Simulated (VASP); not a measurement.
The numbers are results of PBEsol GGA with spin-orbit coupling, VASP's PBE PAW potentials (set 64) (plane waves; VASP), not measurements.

The input files of a VASP run:

File POSCAR:
```
ScIn2
1
    2.2341000000    -6.8285900000     0.0000000000
    2.2341000000     6.8285900000     0.0000000000
    0.0000000000     0.0000000000     4.4588900000
Sc In
2 4
Direct
  0.8435700000   0.1564300000   0.5000000000
  0.1564300000   0.8435700000   0.5000000000
  0.6760800000   0.3239200000   0.0000000000
  0.3239200000   0.6760800000   0.0000000000
  0.5000000000   0.5000000000   0.5000000000
  0.0000000000   0.0000000000   0.0000000000
```

**INCAR**
```
ISIF  =  2
EDIFF  =  1E-6   ! SCF stop (eV)
ISMEAR  =  0
GGA_COMPAT  =  F
NELM  =  100   ! most electronic steps
GGA  =  PS   ! PBEsol
ALGO  =  Normal
LSORBIT  =  T
LASPH  =  T
LMAXMIX  =  4
LCHARG  =  F
LWAVE  =  F
SIGMA  =  0.272   ! width (eV)
PREC  =  Accurate
LNONCOLLINEAR  =  T
SYSTEM  =  ScIn2
LORBIT  =  11   ! lm-projected
MAGMOM  =  18*0.0
LREAL  =  F   ! projection in real space or not
ENCUT  =  300   ! plane-wave cut-off (eV)
```

KPOINTS:
```
Automatic mesh
0
Gamma
4 4 4
0 0 0
```

POTCAR, in this order: Sc_sv In_d (PBE.64 set). Program: vasp_ncl.

The run wrote:

File OSZICAR:
```
       N       E                     dE             d eps       ncg     rms          rms(c)
DAV:   1     0.939600003929E+03    0.93960E+03   -0.24668E+04  3728   0.158E+03
DAV:   2     0.103961168674E+03   -0.83564E+03   -0.82565E+03  3824   0.614E+02
DAV:   3    -0.223494747340E+02   -0.12631E+03   -0.12309E+03  4520   0.281E+02
DAV:   4    -0.301336809745E+02   -0.77842E+01   -0.76004E+01  5608   0.725E+01
DAV:   5    -0.304456809096E+02   -0.31200E+00   -0.30940E+00  6232   0.130E+01    0.118E+01
DAV:   6    -0.281119203797E+02    0.23338E+01   -0.94785E+00  4864   0.196E+01    0.372E+00
DAV:   7    -0.279558862400E+02    0.15603E+00   -0.70736E-01  4832   0.731E+00    0.208E+00
DAV:   8    -0.279203193056E+02    0.35567E-01   -0.13858E-01  5120   0.293E+00    0.833E-01
DAV:   9    -0.279171900373E+02    0.31293E-02   -0.15658E-02  5456   0.111E+00    0.550E-01
DAV:  10    -0.279165008099E+02    0.68923E-03   -0.21283E-03  6112   0.398E-01    0.313E-01
DAV:  11    -0.279163701054E+02    0.13070E-03   -0.39925E-04  6176   0.209E-01    0.507E-02
DAV:  12    -0.279163626656E+02    0.74397E-05   -0.50818E-05  5136   0.915E-02    0.329E-02
DAV:  13    -0.279163618361E+02    0.82950E-06   -0.65467E-06  5000   0.224E-02
   1 F= -.27916362E+02 E0= -.27856281E+02  d E =-.120162E+00  mag=     0.0000     0.0000     0.0000
```

### OUTCAR
```
------------------------ aborting loop because EDIFF is reached ----------------------------------------
  FORCE on cell =-STRESS in cart. coord.  units (eV):
  Direction    XX          YY          ZZ          XY          YZ          ZX
  --------------------------------------------------------------------------------------
  Total       -2.5075434     -2.6025633     -1.9290361     -0.0000000      0.0000000      0.0000000
  in kB      -29.5303530    -30.6493651    -22.7174998     -0.0000000      0.0000000      0.0000000
  external PRESSURE =     -27.6324060 kB  Pullay stress =       0.0000000 kB
  volume of cell :      136.05
      direct lattice vectors                 reciprocal lattice vectors
     2.234100000 -6.828590000  0.000000000     0.223803769 -0.073221558  0.000000000
     2.234100000  6.828590000  0.000000000     0.223803769  0.073221558  0.000000000
     0.000000000  0.000000000  4.458890000     0.000000000  0.000000000  0.224271063
 POSITION                                       TOTAL-FORCE (eV/Angst)
 -----------------------------------------------------------------------------------
      2.23410     -4.69220      2.22945         0.000000     -0.021935      0.000000
      2.23410      4.69220      2.22945         0.000000      0.021935     -0.000000
      2.23410     -2.40476      0.00000         0.000000     -0.017655      0.000000
      2.23410      2.40476      0.00000         0.000000      0.017655      0.000000
      2.23410      0.00000      2.22945         0.000000     -0.000000      0.000000
      0.00000      0.00000      0.00000         0.000000      0.000000      0.000000
 -----------------------------------------------------------------------------------
    total drift:                                0.000000     -0.000000      0.000000
  FREE ENERGIE OF THE ION-ELECTRON SYSTEM (eV)
  ---------------------------------------------------
  free  energy   TOTEN  =       -27.9163618361 eV

  energy  without entropy=      -27.7961999103  energy(sigma->0) =      -27.85628087

 total charge

# of ion       s       p       d       tot
------------------------------------------
    1        2.173   6.099   1.090   9.361
    2        2.173   6.099   1.090   9.361
    3        0.890   0.752   9.834  11.476
    4        0.890   0.752   9.834  11.476
    5        0.927   0.695   9.842  11.464
    6        0.916   0.709   9.842  11.467
--------------------------------------------------
tot          7.969  15.104  41.532  64.606

 magnetization (x)

# of ion       s       p       d       tot
------------------------------------------
    1        0.000   0.000   0.000   0.000
    2        0.000   0.000   0.000   0.000
    3        0.000   0.000   0.000   0.000
    4        0.000   0.000   0.000   0.000
    5        0.000   0.000   0.000   0.000
    6        0.000   0.000   0.000   0.000
--------------------------------------------------
tot          0.000   0.000   0.000   0.000

 magnetization (y)

# of ion       s       p       d       tot
------------------------------------------
    1        0.000   0.000   0.000   0.000
    2        0.000   0.000   0.000   0.000
    3        0.000   0.000   0.000   0.000
    4        0.000   0.000   0.000   0.000
    5        0.000   0.000   0.000   0.000
    6        0.000   0.000   0.000   0.000
--------------------------------------------------
tot          0.000   0.000   0.000   0.000

 magnetization (z)

# of ion       s       p       d       tot
------------------------------------------
    1        0.000   0.000   0.000   0.000
    2        0.000   0.000   0.000   0.000
    3        0.000   0.000   0.000   0.000
    4        0.000   0.000   0.000   0.000
    5        0.000  -0.000   0.000  -0.000
    6        0.000   0.000   0.000   0.000
--------------------------------------------------
tot          0.000  -0.000   0.000   0.000

 Ion:    1  E_soc:     -0.0075065

 Ion:    2  E_soc:     -0.0075065

 Ion:    3  E_soc:     -0.0777040

 Ion:    4  E_soc:     -0.0777040

 Ion:    5  E_soc:     -0.0755394

 Ion:    6  E_soc:     -0.0753546
```
(Selected blocks of OUTCAR.)

At this cut-off the stress carries a Pulay error, which pulls relaxed volumes low.

The structure comes from a computed database's ScIn2 entry; how it stands against other phases isn't given here. The cell was not relaxed at this level. The k-mesh is coarse (spacing up to 0.37 per Å, 2π included), so the numbers may not be converged in it. The run is one of a series of settings (GGA_COMPAT = .FALSE., LNONCOLLINEAR = .TRUE., LSORBIT = .TRUE., MAGMOM = 0.0 0.0 0.0 0.0 0.0 0.0 0.0 0.0 0.0 0.0 0.0 0.0 0.0 0.0 0.0 0.0 0.0 0.0, program vasp_ncl against the base run), some of them coarse on purpose.
